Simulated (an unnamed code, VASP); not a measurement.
# Si26C27 (V_Si) in two plane-wave programs, part 2 of 2

Aim: how closely do two programs agree when they are given the same cell, functional and k mesh? The cell is taken from a series of runs on this material, whose earlier steps may have relaxed, scaled, displaced or heated it; both programs get it as it stands.

VASP 6.6.1 and the unnamed code.

So far. Step 4 (Differences): The forces differ by 2.4 meV/Å r.m.s., which is 1.2 % of the r.m.s. force of 0.202 eV/Å (both taken over all components). A gap on the mesh is an upper bound, since the band edges may lie between its points.

## 5. VASP: single point, r2SCAN, pair 2

Level of this step: r2SCAN; plane waves and PAW (Si, C) (VASP).

With cell and atoms fixed, the geometry can't cause a difference; cores, projectors, grids and the points listed under the comparison can.

INCAR reads:

```
SYSTEM = Si26C27
PREC = Accurate
ENCUT = 580
EDIFF = 1E-06
NELM = 120
ISMEAR = 0
SIGMA = 0.01
LREAL = Auto
ALGO = Normal
METAGGA = R2SCAN
LASPH = .TRUE.
NELECT = 210
NBANDS = 144
LORBIT = 11
LWAVE = .FALSE.
LCHARG = .FALSE.
ISIF = 2
ISYM = 2
GGA_COMPAT = .FALSE.
EFERMI = MIDGAP
LMIXTAU = .TRUE.
KPAR = 2
```

POSCAR reads:

```
Si26C27
1.0
    0.0000000000      6.5348887282      6.5348887282
    6.5348887282      0.0000000000      6.5348887282
    6.5348887282      6.5348887282      0.0000000000
Si C
26 27
Direct
    0.9992598176      0.9998311560      0.0009325374
    0.9992689287      0.9997934230      0.3334611003
    0.0009988396      0.0045256538      0.6640866237
    0.9992689287      0.3323597189      0.0008948044
    0.9999175839      0.3330083741      0.3341097555
    0.9999753572      0.3330661474      0.6664049970
    0.0009988396      0.6629852423      0.0056270352
    0.9999753572      0.6653036156      0.3341675289
    0.0012988067      0.6628617274      0.6639631088
    0.3313969431      0.9999883553      0.0010897367
    0.3298944521      0.0045256538      0.3351910113
    0.3298666985      0.0038884814      0.6640588701
    0.3298944521      0.3340896299      0.0056270352
    0.3322128254      0.3330661474      0.3341675288
    0.3297709372      0.3343895969      0.6639631088
    0.3298666985      0.6629574887      0.0049898628
    0.3297709372      0.6628617274      0.3354909783
    0.6668926274      0.9999834176      0.0010847990
    0.6667403658      0.9998311560      0.3334519892
    0.6668975651      0.9999883553      0.6655891147
    0.6667403658      0.3323506078      0.0009325374
    0.6667026328      0.3323597189      0.3334611003
    0.6714348636      0.3340896299      0.6640866237
    0.6668975651      0.6644877333      0.0010897367
    0.6714348636      0.6629852423      0.3351910113
    0.6707976912      0.6629574887      0.6640588701
    0.0829718928      0.0828393134      0.0839406948
    0.0825962285      0.0832302934      0.4167884001
    0.0825929866      0.0834888265      0.7508946230
    0.0825962285      0.4156870187      0.0843316748
    0.0830255923      0.4161163825      0.4172177639
    0.0826506067      0.4157413969      0.7508955130
    0.0825929866      0.7497932416      0.0845902079
    0.0826506067      0.7497941316      0.4168427783
    0.0443752409      0.7624550462      0.7635564276
    0.4176455320      0.0815399351      0.0826413165
    0.4167024514      0.0834888265      0.4167851582
    0.4176113183      0.0816111511      0.7518034899
    0.4167024514      0.4156837768      0.0845902079
    0.4167033414      0.4157413969      0.4168427783
    0.4293642560      0.3774660311      0.7635564276
    0.4176113183      0.7507021085      0.0827125325
    0.4293642560      0.7624550462      0.3785674125
    0.4281748129      0.7612656031      0.7623669845
    0.7497836733      0.0828744635      0.0839758449
    0.7497485232      0.0828393134      0.4171640644
    0.7484491449      0.0815399351      0.7518377036
    0.7497485232      0.4160626830      0.0839406948
    0.7501395032      0.4156870187      0.4167884001
    0.7503980363      0.4156837768      0.7508946230
    0.7484491449      0.7507363222      0.0826413165
    0.7503980363      0.7497932416      0.4167851582
    0.7485203609      0.7507021085      0.7518034899
```

KPOINTS reads:

```
Points of the shifted mesh
8
Reciprocal
 0.2500000000  0.2500000000  0.2500000000 1
 0.2500000000  0.2500000000  0.7500000000 1
 0.2500000000  0.7500000000  0.2500000000 1
 0.2500000000  0.7500000000  0.7500000000 1
 0.7500000000  0.2500000000  0.2500000000 1
 0.7500000000  0.2500000000  0.7500000000 1
 0.7500000000  0.7500000000  0.2500000000 1
 0.7500000000  0.7500000000  0.7500000000 1
```

PAW data sets: Si and C (PBE family, release 64).

Launch:

```console
> mpirun -np 8 vasp_std
```

The program printed:

```text
[banner, memory and clock lines left out]
running    8 mpi-ranks, on    1 nodes
[...]
[... a notice as in an earlier step ...]

 [... a notice as in an earlier step ...]

 LDA part: xc-table for (None), standard interpolation
 POSCAR, INCAR and KPOINTS ok, starting setup
[...]
entering main loop
       N       E                     dE             d eps       ncg     rms          rms(c)
DAV:   1     0.571773432771E+03    0.57177E+03   -0.10558E+05  2304   0.148E+03
DAV:   2    -0.516777925477E+03   -0.10886E+04   -0.10277E+04  2824   0.252E+02
DAV:   3    -0.594015212052E+03   -0.77237E+02   -0.76108E+02  2776   0.623E+01
DAV:   4    -0.595864826908E+03   -0.18496E+01   -0.18408E+01  2824   0.105E+01
DAV:   5    -0.595921822983E+03   -0.56996E-01   -0.56921E-01  2792   0.180E+00BRMIX: very serious problems
 the old and the new charge density differ
 old charge density:   212.00000 new  210.00000
BRMIX: very serious problems
 the old and the new charge density differ
 old charge density:   212.00000 new  210.00000
    0.468E+01
DAV:   6    -0.540408323216E+03    0.55513E+02   -0.12656E+02  2640   0.226E+01    0.267E+01
DAV:   7    -0.513481256412E+03    0.26927E+02   -0.10570E+01  2608   0.849E+00    0.109E+01
DAV:   8    -0.518117234833E+03   -0.46360E+01   -0.13586E+01  2632   0.897E+00    0.587E+00
DAV:   9    -0.519732857678E+03   -0.16156E+01   -0.29266E+00  2544   0.505E+00    0.211E+00
[...]
DAV:  29    -0.520973521498E+03   -0.47172E-05   -0.32939E-05  2656   0.137E-02    0.296E-02
DAV:  30    -0.520973518321E+03    0.31772E-05   -0.55536E-06  2368   0.642E-03    0.934E-03
DAV:  31    -0.520973519216E+03   -0.89528E-06   -0.10709E-06  1408   0.346E-03
   1 F= -.52097352E+03 E0= -.52097352E+03  d E =-.140959-166
```

OUTCAR, selected parts (step 5):

```text
  Total      -17.6478449    -17.6478449    -17.6478449     -1.1967131     -1.1967131     -1.1967131
  in kB      -50.6591237    -50.6591237    -50.6591237     -3.4352318     -3.4352318     -3.4352318
  external PRESSURE =     -50.6591237 kB  Pullay stress =       0.0000000 kB

 POSITION                                       TOTAL-FORCE (eV/Angst)
 -----------------------------------------------------------------------------------
      6.53988      6.53615     13.06384         0.002934     -0.001218     -0.001218
      8.71267      8.70924     13.06365        -0.000551     -0.003824     -0.000551
      4.36931      4.34626      0.03610         0.000168      0.000694     -0.005773
      2.17778      6.53596      8.70205        -0.000551     -0.000551     -0.003824
      4.35954      8.71772      8.71052         0.000971      0.000971      0.000971
      6.53143     10.88961      8.71128         0.000595      0.000595     -0.004818
      4.36931      0.04330      4.33906         0.000168     -0.005773      0.000694
      6.53143      8.71848     10.88241         0.000595     -0.004818      0.000595
      8.67065      4.34741      4.34022         0.009406     -0.000180     -0.000180
      6.54193      2.17276      8.70045        -0.004407      0.001184      0.001184
      2.22001      4.34626      2.18540        -0.005773      0.000694      0.000168
      4.36496      6.49519      2.18105        -0.002059      0.008543     -0.002059
      2.22001      2.19260      4.33906        -0.005773      0.000168      0.000694
      4.36030      4.35472      4.34752        -0.004818      0.000595      0.000595
[...]
-----------------------------------------------------------------------------------
    total drift:                               -0.007931     -0.006747     -0.006743

  FREE ENERGIE OF THE ION-ELECTRON SYSTEM (eV)
  ---------------------------------------------------
  free  energy   TOTEN  =      -520.9735192158 eV

  energy  without entropy=     -520.9735192158  energy(sigma->0) =     -520.97351922

[... 1 part as in an earlier step ...]
```

The cell is charged against a uniform background.

The run ends at a pressure of -5.07 GPa, with forces up to 0.0094 eV/Å.

## 6. The unnamed code: single point, r2SCAN, pair 2

The same cell, functional and mesh now go to the unnamed code.

The cell is taken from a series of runs on this material, whose earlier steps may have relaxed, scaled, displaced or heated it; both programs get it as it stands.

input.yaml reads:

```yaml
crystal:
  checkpoint: "../qp2.relax.run"
  host: checkpoint
total_charge: 2
basis:
  ecutwfc: 500
  xc_grid: 2
hamiltonian:
  xc: r2scan
  pseudopotentials: { kind: paw, paw: { folder: soft_1 } }
kpoints:
  mp_grid: { grid: [2, 2, 2], shift: [0.5, 0.5, 0.5] }
scf:
  occupations: { method: fixed }
  max_iter: 60
output:
  forces: true
  eigenvalues: true
  charged_corrections:
    epsilon: 7.06
    static_epsilon: 10.43
    defect_position: [0.333333, 0.666667, 0.666667]
  eigenstates: { localisation: true }
  populations: true
checkpoint:
  read: "../qp2.relax.run"
  write: "../qp2.point.run"
  compress: false
  write_wavefunctions: false
  write_every: 100000
```

Launch:

```console
> dft run input.yaml --threads 8 --pin off --max-ram 15073MiB --backend cpu --events-out ev --progress --plain --runs-dir out
```

The program printed:

```text
[...]
atom   8  C     -0.00036401    -0.00036401     0.00169401
  atom   9  Si     0.00033052     0.00033052     0.00082237
  atom  10  C      0.00033816     0.00033816    -0.00045344
  atom  11  Si     0.00031566     0.00031566    -0.00309450
  atom  12  C     -0.00044928    -0.00044928     0.00168163
  atom  13  Si    -0.00111364    -0.00408407     0.00236749
  atom  14  C     -0.00012704     0.00017186    -0.00091325
  atom  15  Si    -0.00073562    -0.00247922    -0.00008818
[...]
--- Band table (eV) ---
[...]
--- Löwdin populations: 53 sites ---
  site symbol       q [e]
     0     Si      2.9131
     1      C      4.9492
     2     Si      2.9129
     3      C      4.9533
     4     Si      2.9195
     5      C      4.9545
     6     Si      2.9129
     7      C      4.9533
[...]
49     Si      2.9195
    50      C      4.9545
    51     Si      2.9195
    52      C      4.8861
  spilling = 0.010115 (of n_electrons = 210.000000)
```

It took 6.4 s on 8 threads of Intel Xeon 6975P-C (Granite Rapids), shared host; peak memory 2 GiB.

## 7. Comparison

The two programs side by side:

```
              quantity  unnamed  VASP  difference
gap on the k mesh (eV)   0.378  0.390      -0.011
```

The largest component of a force difference here is 6 meV/Å. A gap on the mesh is an upper bound, since the band edges may lie between its points. The cell carries a charge of +2 e against a uniform background, so its pressure also hangs on how the neutralising background is counted, and in a defect's cell a gap may be the spacing between its levels.

## 8. Results

```json
{
  "r.m.s. force difference (single point, r2SCAN, pair 1)": "1.2 % of the r.m.s. force",
  "difference in gap on the k mesh (single point, r2SCAN, pair 2)": "-0.011 eV"
}
```

The r.m.s. force difference is 1.2 % of the r.m.s. force (single point, r2SCAN, pair 1), within the 3 % picked in this series as the mark of a large difference. VASP runs on this material, other cells and data sets included, that failed, so that no pair exists: single point, r2SCAN (timeout). Such differences can come from data sets, numerical settings and the points named under the comparisons, not from the functional's error against experiment.

[Lines on the potential files, build, host, timing and source positions are cut from VASP's logs without a mark.]

[Logs are printed without paths, hosts, clocks, repeated set-up lines and the standing remarks that a program may print on its own settings, such as how far it seeks lower states.]

[Hosts, paths, dates, database ids (printed as entryN), source tags and the programs' standing remarks are cut or masked in the printed files.]

[VASP runs that did not converge can be left out without a line of their own.]
